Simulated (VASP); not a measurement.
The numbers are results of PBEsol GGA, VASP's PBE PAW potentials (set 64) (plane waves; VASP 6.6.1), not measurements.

A VASP calculation is set up with these files.

INCAR:
```
ALGO=Normal
EDIFF=1E-6
ENCUT=300
GGA=PS
ISIF=2
ISMEAR=0
LASPH=T
LCHARG=F
LMAXMIX=4
LREAL=F
LWAVE=F
NELM=100
PREC=Accurate
SIGMA=0.01
SYSTEM=SnS2
```

**POSCAR**
```
SnS2
1
    3.6743100000     0.0000000000     0.0000000000
   -1.8371550000     3.1820460000     0.0000000000
    0.0000000000     0.0000000000     6.2288300000
Sn S
1 2
Direct
  0.0040440000  -0.0126110000   0.0057750000
  0.3343770000   0.6816170000   0.2285920000
  0.6615790000   0.3309940000   0.7656330000
```

**KPOINTS**
```
Automatic mesh
0
Gamma
5 5 3
0 0 0
```

POTCAR, in this order: Sn_d S (PBE.64 set). Program: vasp_std.

Output

File OSZICAR:
```
       N       E                     dE             d eps       ncg     rms          rms(c)
DAV:   1     0.162453230594E+03    0.16245E+03   -0.95533E+03  1312   0.125E+03
DAV:   2     0.239840628619E+01   -0.16005E+03   -0.15717E+03  1413   0.321E+02
DAV:   3    -0.142237380136E+02   -0.16622E+02   -0.16426E+02  1649   0.108E+02
DAV:   4    -0.146596703139E+02   -0.43593E+00   -0.43552E+00  1682   0.185E+01
DAV:   5    -0.146707162943E+02   -0.11046E-01   -0.11045E-01  2037   0.273E+00    0.854E+00
DAV:   6    -0.142194370689E+02    0.45128E+00   -0.10284E+00  1954   0.122E+01    0.595E+00
DAV:   7    -0.141805085906E+02    0.38928E-01   -0.29168E-01  1755   0.414E+00    0.159E+00
DAV:   8    -0.141771922144E+02    0.33164E-02   -0.30715E-02  1688   0.189E+00    0.604E-01
DAV:   9    -0.141772322421E+02   -0.40028E-04   -0.22585E-03  1723   0.366E-01    0.134E-01
DAV:  10    -0.141772389063E+02   -0.66642E-05   -0.28397E-04  1892   0.136E-01    0.714E-02
DAV:  11    -0.141772653486E+02   -0.26442E-04   -0.47406E-05  1498   0.428E-02    0.149E-02
DAV:  12    -0.141772703727E+02   -0.50241E-05   -0.51038E-06  1897   0.156E-02    0.127E-02
DAV:  13    -0.141772718950E+02   -0.15223E-05   -0.22452E-06  1231   0.104E-02    0.488E-03
DAV:  14    -0.141772719709E+02   -0.75892E-07   -0.21100E-07   983   0.329E-03
   1 F= -.14177272E+02 E0= -.14177272E+02  d E =-.409359E-48
```

OUTCAR:
```
------------------------ aborting loop because EDIFF is reached ----------------------------------------
  FORCE on cell =-STRESS in cart. coord.  units (eV):
  Direction    XX          YY          ZZ          XY          YZ          ZX
  --------------------------------------------------------------------------------------
  Total        0.0868231     -0.1733850      0.5306902     -0.1441026     -0.4490950      0.2717265
  in kB        1.9101045     -3.8144638     11.6751628     -3.1702502     -9.8800706      5.9779723
  external PRESSURE =       3.2569345 kB  Pullay stress =       0.0000000 kB
  volume of cell :       72.83
      direct lattice vectors                 reciprocal lattice vectors
     3.674310000  0.000000000  0.000000000     0.272159943  0.157131607  0.000000000
    -1.837155000  3.182046000  0.000000000     0.000000000  0.314263213  0.000000000
     0.000000000  0.000000000  6.228830000     0.000000000  0.000000000  0.160543794
  FREE ENERGIE OF THE ION-ELECTRON SYSTEM (eV)
  ---------------------------------------------------
  free  energy   TOTEN  =       -14.1772719709 eV

  energy  without entropy=      -14.1772719709  energy(sigma->0) =      -14.17727197
```
(Selected blocks of OUTCAR.)

At this cut-off the stress carries a Pulay error, which pulls relaxed volumes low.

The structure comes from a computed database's SnS2 entry; how it stands against other phases isn't given here. The cell was not relaxed at this level, atoms are displaced from their ideal sites.
